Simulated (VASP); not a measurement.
```
CELL_PARAMETERS angstrom
     -1.61452     1.66296     4.05249
      1.61452    -1.66296     4.05249
      1.61452     1.66296    -4.05249
ATOMIC_POSITIONS crystal
  Si 0.66559 0.66559 0.00000
  Si 0.33441 0.33441 0.00000
  W  0.00000 0.00000 0.00000
```

These are PBE GGA, VASP's PBE PAW potentials (set 64) (plane waves; VASP) values and carry that method's errors. Run with 480 eV cut-off, 12×12×12 Γ-centred mesh, first-order Methfessel-Paxton smearing of 0.10 eV, potentials Si W_sv.

### Question
Give the force on each atom (eV/Å).

### Answer

```json
[
 {"atom": "Si1", "Fx": "0.000", "Fy": "0.000", "Fz": "-0.172"},
 {"atom": "Si2", "Fx": "0.000", "Fy": "0.000", "Fz": "0.172"},
 {"atom": "W3", "Fx": "0.000", "Fy": "0.000", "Fz": "0.000"}
]
```

### Question
Give the stress tensor in GPa (positive for a compressed cell).

### Answer

```
 -5.29    0.00    0.00
  0.00  -13.58    0.00
  0.00    0.00  -15.96
```
The pressure is its mean diagonal, -11.61 GPa.

The compound is WSi2 in the MoSi2 type structure. This cell was strained or had an atom moved on purpose.
